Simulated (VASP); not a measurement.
# PbO (wurtzite type (invented)) (P6_3mc) in VASP: a series of runs

Runs on PbO (wurtzite type (invented)). Level: PBEsol. Tasks: single point, relaxation of the atoms.

Everything below comes from runs of VASP 6.6.1. Logs are shortened: lines on timing, memory, paths and dates and some standing lists are left out, and cuts for length are marked.

### Step 1. The cell of the first run

The structure is hexagonal, space group P6_3mc (No. 186). Conventional cell: a = 4.044 Å, b = 4.044 Å, c = 5.948 Å, α = 90.00°, β = 90.00°, γ = 120.00°. Within 3.1 Å of Pb (site symmetry 3m) lie 4 O at 2.35 to 2.42 Å. Within 3.1 Å of O (site symmetry 3m) lie 4 Pb at 2.35 to 2.42 Å.

### Step 2. Single point, PBEsol (strain zz of +0.005, then relaxed in part)

The input, INCAR:

```
PREC = Accurate
ENCUT = 520
EDIFF = 1E-7
ISMEAR = 0
SIGMA = 0.01
LREAL = False
LASPH = True
NELM = 60
ALGO = Normal
ISIF = 2
LWAVE = False
LCHARG = False
GGA = PS
NBANDS = 28
```

The input, KPOINTS:

```
Automatic mesh
0
Gamma
  6 6 4
```

The input, POSCAR:

```
PbO
1.0
    4.0441007446     -0.0000000003      0.0000000000
   -2.0220503721      3.5022939805      0.0000000000
    0.0000000000      0.0000000000      5.9480661238
Pb O
2 2
Direct
    0.3333333333      0.6666666667     -0.0097869681
    0.6666666667      0.3333333333      0.4902130319
    0.3333333333      0.6666666667      0.3847869681
    0.6666666667      0.3333333333      0.8847869681
```

Potentials or basis: VASP PAW PBE potentials, release 64 (Pb_d, O).

Command:

```
$ cat potpaw_PBE.64/Pb_d/POTCAR potpaw_PBE.64/O/POTCAR > POTCAR
$ mpirun -np 1 vasp_std > vasp.out
```

OUTCAR:

```text
PREC = Accurate
   ENCUT = 520
   EDIFF = 1E-7
   ISMEAR = 0
   LREAL = False
   LASPH = True
   NELM = 60
   ISIF = 2
   GGA = PS

 ion  position               nearest neighbor table
   1  0.333  0.667  0.990-   3 2.35   4 2.42   4 2.42   4 2.42   2 3.78   2 3.78   2 3.78   2 3.78
                             2 3.78   2 3.78
   2  0.667  0.333  0.490-   4 2.35   3 2.42   3 2.42   3 2.42   1 3.78   1 3.78   1 3.78   1 3.78
                             1 3.78   1 3.78
   3  0.333  0.667  0.385-   1 2.35   2 2.42   2 2.42   2 2.42
   4  0.667  0.333  0.885-   2 2.35   1 2.42   1 2.42   1 2.42

  LATTYP: Found a hexagonal cell.
 ALAT       =     4.0441007446
 C/A-ratio  =     1.4708006797

  Lattice vectors:

 A1 = (   4.0441007446,  -0.0000000003,   0.0000000000)
 A2 = (  -2.0220503721,   3.5022939805,   0.0000000000)
 A3 = (   0.0000000000,   0.0000000000,   5.9480661238)

Analysis of symmetry for initial positions (statically):
=====================================================================
 Subroutine PRICEL returns:
 Original cell was already a primitive cell.

 Routine SETGRP: Setting up the symmetry group for a
 hexagonal supercell.

 Subroutine GETGRP returns: Found 12 space group operations
 (whereof  6 operations were pure point group operations)
 out of a pool of 24 trial point group operations.

The static configuration has the point symmetry C_3v.
 The point group associated with its full space group is C_6v.

Analysis of symmetry for dynamics (positions and initial velocities):
=====================================================================
 Subroutine PRICEL returns:
 Original cell was already a primitive cell.

 Routine SETGRP: Setting up the symmetry group for a
 hexagonal supercell.

 Subroutine GETGRP returns: Found 12 space group operations
 (whereof  6 operations were pure point group operations)
 out of a pool of 24 trial point group operations.

The dynamic configuration has the point symmetry C_3v.
 The point group associated with its full space group is C_6v.

 Subroutine INISYM returns: Found 12 space group operations
 (whereof  6 operations are pure point group operations),
 and found     1 'primitive' translations

----------------------------------------------------------------------------------------

                                     Primitive cell

  volume of cell :      84.2462

  direct lattice vectors                    reciprocal lattice vectors
     4.044100745 -0.000000000  0.000000000     0.247273761  0.142763572  0.000000000
    -2.022050372  3.502293981  0.000000000     0.000000000  0.285527145  0.000000000
     0.000000000  0.000000000  5.948066124     0.000000000  0.000000000  0.168121870

  length of vectors
     4.044100745  4.044100745  5.948066124     0.285527145  0.285527145  0.168121870

  position of ions in fractional coordinates (direct lattice)
     0.333333333  0.666666667  0.990213032
     0.666666667  0.333333333  0.490213032
     0.333333333  0.666666667  0.384786968
     0.666666667  0.333333333  0.884786968

  ion indices of the primitive-cell ions
   primitive index   ion index
                 1           1
                 2           2
                 3           3
                 4           4

----------------------------------------------------------------------------------------

 KPOINTS: Automatic mesh

Automatic generation of k-mesh.
 Grid dimensions read from file:
 generate k-points for:    6    6    4

 Generating k-lattice:

  Cartesian coordinates                     Fractional coordinates (reciprocal lattice)
     0.041212293  0.023793929  0.000000000     0.166666667  0.000000000  0.000000000
     0.000000000  0.047587857  0.000000000     0.000000000  0.166666667  0.000000000
     0.000000000  0.000000000  0.042030468     0.000000000  0.000000000  0.250000000

  Length of vectors
     0.047587857  0.047587857  0.042030468

  Shift w.r.t. Gamma in fractional coordinates (k-lattice)
     0.000000000  0.000000000  0.000000000

 Subroutine IBZKPT returns following result:
 ===========================================

 Found     21 irreducible k-points:

 Following reciprocal coordinates:
            Coordinates               Weight
  0.000000  0.000000  0.000000      1.000000
  0.166667 -0.000000  0.000000      6.000000
  0.333333 -0.000000  0.000000      6.000000
  0.500000  0.000000  0.000000      3.000000
  0.166667  0.166667  0.000000      6.000000
  0.333333  0.166667  0.000000     12.000000
[... 13 lines left out ...]
  0.333333  0.166667  0.500000     12.000000
  0.333333  0.333333  0.500000      2.000000
   k-points           NKPTS =     21   k-points in BZ     NKDIM =     21   number of bands    NBANDS=     28
   number of dos      NEDOS =    301   number of ions     NIONS =      4
   total plane-waves  NPLWV =  43200
   dimension x,y,z NGX =    30 NGY =   30 NGZ =   48
   dimension x,y,z NGXF=    60 NGYF=   60 NGZF=   96
   ions per type =               2   2
   NGX,Y,Z   is equivalent  to a cutoff of  12.33, 12.33, 13.42 a.u.
   NGXF,Y,Z  is equivalent  to a cutoff of  24.66, 24.66, 26.83 a.u.
 SYSTEM =  unknown system
   PREC   = accura    normal or accurate (medium, high low for compatibility)
   ISTART =      0    job   : 0-new  1-cont  2-samecut
   ICHARG =      2    charge: 1-file 2-atom 10-const
   ISPIN  =      1    spin polarized calculation?
   LNONCOLLINEAR =      F non collinear calculations
   LSORBIT =      F    spin-orbit coupling
   LASPH  =      T    aspherical Exc in radial PAW
   ENCUT  =  520.0 eV  38.22 Ry    6.18 a.u.   7.52  7.52 11.06*2*pi/ulx,y,z
   NELM   =     60;   NELMIN=  2; NELMDL= -5     # of ELM steps
   EDIFF  = 0.1E-06   stopping-criterion for ELM
   LREAL  =      F    real-space projection
   EDIFFG = 0.1E-05   stopping-criterion for IOM
   NSW    =      0    number of steps for IOM
   IBRION =     -1    ionic relax: 0-MD 1-quasi-New 2-CG
   NFREE  =      0    steps in history (QN), initial steepest desc. (CG)
   ISIF   =      2    stress and relaxation
   ISYM   =      2    0-nonsym 1-usesym 2-fastsym
   POTIM  = 0.5000    time-step for ionic-motion
   TEBEG  =    0.0;   TEEND  =   0.0 temperature during run
   PSTRESS=    0.0 pullay stress
   NELECT =      40.0000    total number of electrons
   NUPDOWN=      -1.0000    fix difference up-down
   EMIN   =  10.00;   EMAX   =-10.00  energy-range for DOS
   EFERMI =   0.00;   METHOD = LEGACY
   ISMEAR =     0;   SIGMA  =   0.01  broadening in eV -4-tet -1-fermi 0-gaus
   EFERMI_NEDOS =   21; number of points for ismear=-14 and -15
   IALGO  =     38    algorithm
   IMIX   =      4    mixing-type and parameters
     AMIX     =   0.40;   BMIX     =  1.00
     AMIX_MAG =   1.60;   BMIX_MAG =  1.00
  volume/ion in A,a.u.               =      21.06       142.13
  Fermi-wavevector in a.u.,A,eV,Ry     =   1.277158  2.413479 22.192914  1.631133
  Thomas-Fermi vector in A             =   2.409774
   LORBIT       =      0    0 simple, 1 ext, 2 COOP (PROOUT), +10 PAW based schemes
   GGA     = PS    functional components
   LHFCALC =     F    Hartree Fock is set to
   AEXX    =    0.0000 exact exchange contribution
   IVDW    =     0    specifies the selected vdW correction
   LEPSILON=     F    determine dielectric tensor
   LRPA    =     F    only Hartree local field effects (RPA)
 non-spin polarized calculation
 Gauss-broadening in eV      SIGMA  =   0.01
  energy-cutoff  :      520.00
  volume of cell :       84.25
 maximum number of plane-waves:      2284
   NGX = 15   NGY = 15   NGZ = 23

 number of electron      39.9999997 magnetization

 Free energy of the ion-electron system (eV)
  ---------------------------------------------------
  ext. energy  EPLUGINS =         0.00000000
  ---------------------------------------------------
  free energy    TOTEN  =       -22.11283248 eV

  energy without entropy =      -22.11283248  energy(sigma->0) =      -22.11283248

 E-fermi :   4.7262     XC(G=0):  -9.7832

 val. band max:        4.6281669589   @ k =   0.3333   0.3333   0.0000
 cond. band min:       6.5374068271   @ k =   0.5000   0.0000   0.2500
 fundamental gap:      1.9092398681
 Fermi energy:         4.7261633562

 k-point     1 :       0.0000    0.0000    0.0000
  band No.  band energies     occupation
      1     -13.1447      2.00000
      2     -13.0162      2.00000
      3     -11.3693      2.00000
      4     -11.3693      2.00000
      5     -11.3595      2.00000
      6     -11.3386      2.00000
[... 20 lines left out ...]
     27      12.3173      0.00000
     28      14.8972      0.00000

 k-point     2 :       0.1667   -0.0000    0.0000
  band No.  band energies     occupation
      1     -13.1380      2.00000
      2     -13.0243      2.00000
      3     -11.3623      2.00000
      4     -11.3456      2.00000
      5     -11.3269      2.00000
      6     -11.3170      2.00000
[... 20 lines left out ...]
     27      13.7592      0.00000
     28      14.8712      0.00000

 k-point     3 :       0.3333   -0.0000    0.0000
  band No.  band energies     occupation
      1     -13.1249      2.00000
      2     -13.0524      2.00000
      3     -11.3672      2.00000
      4     -11.3379      2.00000
      5     -11.3195      2.00000
      6     -11.2787      2.00000
[... 20 lines left out ...]
     27      13.1444      0.00000
     28      14.9179      0.00000

 k-point     4 :       0.5000    0.0000    0.0000
  band No.  band energies     occupation
      1     -13.1144      2.00000
      2     -13.0756      2.00000
      3     -11.3729      2.00000
      4     -11.3451      2.00000
      5     -11.3074      2.00000
      6     -11.2746      2.00000
[... 485 lines left out ...]
     27      14.2924      0.00000
     28      14.2924      0.00000

 k-point    20 :       0.3333    0.1667    0.5000
  band No.  band energies     occupation
      1     -13.0640      2.00000
      2     -13.0640      2.00000
      3     -11.3441      2.00000
      4     -11.3441      2.00000
      5     -11.3069      2.00000
      6     -11.3069      2.00000
[... 20 lines left out ...]
     27      14.1875      0.00000
     28      14.1875      0.00000

 k-point    21 :       0.3333    0.3333    0.5000
  band No.  band energies     occupation
      1     -13.0653      2.00000
      2     -13.0653      2.00000
      3     -11.3352      2.00000
      4     -11.3352      2.00000
      5     -11.3088      2.00000
      6     -11.3088      2.00000
[... 20 lines left out ...]
     27      14.3733      0.00000
     28      14.3733      0.00000

------------------------ aborting loop because EDIFF is reached ----------------------------------------

  FORCE on cell =-STRESS in cart. coord.  units (eV):
  Direction    XX          YY          ZZ          XY          YZ          ZX
  --------------------------------------------------------------------------------------
  -------------------------------------------------------------------------------------
  Total        0.8589641      0.8589641      0.2177766     -0.0000000      0.0000000      0.0000000
  in kB       16.3356051     16.3356051      4.1416310     -0.0000000      0.0000000      0.0000000
  external PRESSURE =      12.2709471 kB  Pullay stress =       0.0000000 kB

 VOLUME and BASIS-vectors are now :
 -----------------------------------------------------------------------------
  energy-cutoff  :      520.00
  volume of cell :       84.25
      direct lattice vectors                 reciprocal lattice vectors
     4.044100745 -0.000000000  0.000000000     0.247273761  0.142763572  0.000000000
    -2.022050372  3.502293981  0.000000000     0.000000000  0.285527145  0.000000000
     0.000000000  0.000000000  5.948066124     0.000000000  0.000000000  0.168121870

 POSITION                                       TOTAL-FORCE (eV/Angst)
 -----------------------------------------------------------------------------------
     -0.00000      2.33486      5.88985        -0.000000      0.000000     -0.008264
      2.02205      1.16743      2.91582         0.000000     -0.000000     -0.008264
     -0.00000      2.33486      2.28874         0.000000     -0.000000      0.008264
      2.02205      1.16743      5.26277        -0.000000      0.000000      0.008264
 -----------------------------------------------------------------------------------
    total drift:                               -0.000000      0.000000     -0.000152

  FREE ENERGIE OF THE ION-ELECTRON SYSTEM (eV)
  ---------------------------------------------------
  free  energy   TOTEN  =       -22.1128324808 eV

  energy  without entropy=      -22.1128324808  energy(sigma->0) =      -22.11283248
```

Run time: 31 s. Hardware: 1 thread of AMD EPYC 7R13 (Zen 3), shared host; peak memory 0.18 GiB.

What came out:

```yaml
Free_energy: -22.1128 eV
Pressure: 1.2 GPa
Largest_force: 0.008 eV/Å
Band_gap_on_the_k_mesh: 1.91 eV, indirect (least direct gap 2.30 eV)
```

Forces in eV/Å, atoms in the order of the input:
```
Pb   0.000  0.000 -0.008
Pb   0.000  0.000 -0.008
O    0.000  0.000  0.008
O    0.000  0.000  0.008
```

Stress tensor (GPa, compression positive):
```
1.63 0.00 0.00
0.00 1.63 0.00
0.00 0.00 0.41
```

Caveat: the cell differs from its parent crystal (strain zz of +0.005, then relaxed in part); the PAW data sets were made with another functional, which shifts forces and pressure a little; spin-orbit coupling is left out, which moves the levels of the heavy elements. A k mesh can miss the band edges.

### Step 3. Relaxation of the atoms, PBEsol (strain zz of +0.005)

The input, INCAR:

```
SYSTEM = PbO
PREC = Accurate
ENCUT = 520
EDIFF = 1E-7
ISMEAR = 0
SIGMA = 0.01
LREAL = .False.
LASPH = .True.
NELM = 100
ALGO = Normal
ISIF = 2
LWAVE = .False.
LCHARG = .False.
GGA = PS
IBRION = 2
NSW = 50
EDIFFG = -0.002
```

The input, KPOINTS:

```
regular mesh
0
Gamma
  6 6 4
  0 0 0
```

The input, POSCAR:

```
PbO
1.0
    4.0441007446     -0.0000000003      0.0000000000
   -2.0220503721      3.5022939805      0.0000000000
    0.0000000000      0.0000000000      5.9480661238
Pb O
2 2
Direct
    0.3333333333      0.6666666667     -0.0105405023
    0.6666666667      0.3333333333      0.4894594977
    0.3333333333      0.6666666667      0.3855405023
    0.6666666667      0.3333333333      0.8855405023
```

Potentials or basis: VASP PAW PBE potentials, release 64 (Pb_d, O).

Command:

```
$ cat potpaw_PBE.64/Pb_d/POTCAR potpaw_PBE.64/O/POTCAR > POTCAR
$ mpirun -np 1 vasp_std > vasp.out
```

It took 65 s on 1 thread of AMD EPYC 7R13 (Zen 3), shared host; peak memory 0.19 GiB.

Results (log left out):

```yaml
Free_energy: -22.1128 eV
Energy_gained_by_relaxing: 0.0 meV/atom
Ionic_steps: 4
Pressure_after_relaxing: 1.2 GPa
Band_gap_on_the_k_mesh: 1.91 eV, indirect (least direct gap 2.30 eV)
```

Stress tensor (GPa, compression positive):
```
1.64 0.00 0.00
0.00 1.64 0.00
0.00 0.00 0.35
```

The path:
| step | energy change (eV) | largest force (eV/Å) | pressure (GPa) |
| --- | --- | --- | --- |
| 1 | 0.0000 | 0.0270 | 1.17 |
| 2 | -0.0001 | 0.0167 | 1.19 |
| 3 | -0.0002 | 0.0040 | 1.20 |
| 4 | -0.0002 | 0.0000 | 1.21 |

Final structure:
```
Pb O
1.0
     4.04410    0.00000    0.00000
    -2.02205    3.50229    0.00000
     0.00000    0.00000    5.94807
Pb O
2 2
Direct
  0.33333 0.66667 0.99003
  0.66667 0.33333 0.49003
  0.33333 0.66667 0.38497
  0.66667 0.33333 0.88497
```

Levels at points of the mesh, in eV from the valence-band top:
```
           k point  band 16  band 17  band 18  band 19  band 20  band 21  band 22  band 23  band 24
(0.00, 0.00, 0.00)    -2.88    -2.75    -2.24    -2.24    -2.17     3.30     5.08     5.08     5.76
(0.50, 0.00, 0.00)    -3.71    -3.08    -2.71    -1.01    -0.39     2.08     2.97     4.54     5.54
(0.00, 0.00, 0.50)    -2.55    -2.55    -2.55    -1.85    -1.85     3.39     3.39     5.27     5.27
(0.50, 0.00, 0.50)    -3.22    -2.99    -2.99    -0.80    -0.80     1.94     1.94     4.83     4.83
```

Caveat: the cell differs from its parent crystal (strain zz of +0.005); the PAW data sets were made with another functional, which shifts forces and pressure a little; spin-orbit coupling is left out, which moves the levels of the heavy elements.
